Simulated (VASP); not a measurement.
Level of theory: PBEsol GGA, VASP's PBE PAW potentials (set 64) (plane waves; VASP).

The input files of a VASP run:

**INCAR**
```
LREAL = .False.
GGA = PS
ENCUT = 300   # plane-wave cut-off (eV)
LWAVE = .False.
SYSTEM = ZnS
NELM = 100
LCHARG = .False.
LMAXMIX = 4
LASPH = .True.
ALGO = Normal   # blocked Davidson
PREC = Accurate
ISMEAR = 0   # Gaussian
EDIFF = 1E-6   # SCF stop (eV)
ISIF = 2
SIGMA = 0.01
```

File POSCAR:
```
ZnS
1
    0.0000000000     2.7513300000     2.7513300000
    2.7513300000     0.0000000000     2.7513300000
    2.7513300000     2.7513300000     0.0000000000
Zn S
1 1
Direct
  0.0000000000   0.0000000000   0.0000000000
  0.2500000000   0.2500000000   0.2500000000
```

**KPOINTS**
```
Regular mesh
0
G
5 5 5
0.5 0.5 0.5
```

POTCAR, in this order: Zn S (PBE.64 set). Program: vasp_std.

What VASP printed:

OSZICAR:
```
       N       E                     dE             d eps       ncg     rms          rms(c)
DAV:   1     0.661438124782E+02    0.66144E+02   -0.67855E+03   502   0.108E+03
DAV:   2    -0.405215255457E+01   -0.70196E+02   -0.66442E+02   559   0.218E+02
DAV:   3    -0.788981596558E+01   -0.38377E+01   -0.38265E+01   599   0.558E+01
DAV:   4    -0.792839244091E+01   -0.38576E-01   -0.38571E-01   559   0.603E+00
DAV:   5    -0.792895331414E+01   -0.56087E-03   -0.56087E-03   604   0.701E-01    0.622E+00
DAV:   6    -0.754858975858E+01    0.38036E+00   -0.97220E-01   706   0.359E+01    0.487E+00
DAV:   7    -0.753334634868E+01    0.15243E-01   -0.28008E-01   539   0.510E+00    0.234E+00
DAV:   8    -0.753021853475E+01    0.31278E-02   -0.47293E-03   569   0.641E-01    0.595E-01
DAV:   9    -0.753003926109E+01    0.17927E-03   -0.71142E-04   602   0.351E-01    0.115E-01
DAV:  10    -0.753012804011E+01   -0.88779E-04   -0.18199E-04   529   0.154E-01    0.586E-02
DAV:  11    -0.753012945407E+01   -0.14140E-05   -0.38038E-05   594   0.123E-01    0.834E-03
DAV:  12    -0.753012968699E+01   -0.23292E-06   -0.20677E-06   390   0.346E-02
   1 F= -.75301297E+01 E0= -.75301297E+01  d E =-.753864E-16
```

OUTCAR:
```
------------------------ aborting loop because EDIFF is reached ----------------------------------------
  FORCE on cell =-STRESS in cart. coord.  units (eV):
  Direction    XX          YY          ZZ          XY          YZ          ZX
  --------------------------------------------------------------------------------------
  Total       -1.3810861     -1.3810861     -1.3810861     -0.0000000      0.0000000     -0.0000000
  in kB      -53.1218617    -53.1218617    -53.1218617     -0.0000000      0.0000000     -0.0000000
  external PRESSURE =     -53.1218617 kB  Pullay stress =       0.0000000 kB
  volume of cell :       41.65
      direct lattice vectors                 reciprocal lattice vectors
     0.000000000  2.751330000  2.751330000    -0.181730290  0.181730290  0.181730290
     2.751330000  0.000000000  2.751330000     0.181730290 -0.181730290  0.181730290
     2.751330000  2.751330000  0.000000000     0.181730290  0.181730290 -0.181730290
  FREE ENERGIE OF THE ION-ELECTRON SYSTEM (eV)
  ---------------------------------------------------
  free  energy   TOTEN  =        -7.5301296870 eV

  energy  without entropy=       -7.5301296870  energy(sigma->0) =       -7.53012969
```
(Selected blocks of OUTCAR.)

At this cut-off the stress carries a Pulay error, which pulls relaxed volumes low.

The zinc-blende structure comes from a computed database's ZnS entry, but its cell was scaled away from the entry's size, so the printed pressure is not that of the entry's own cell; how it stands against other phases isn't given here. The cell was not relaxed at this level.
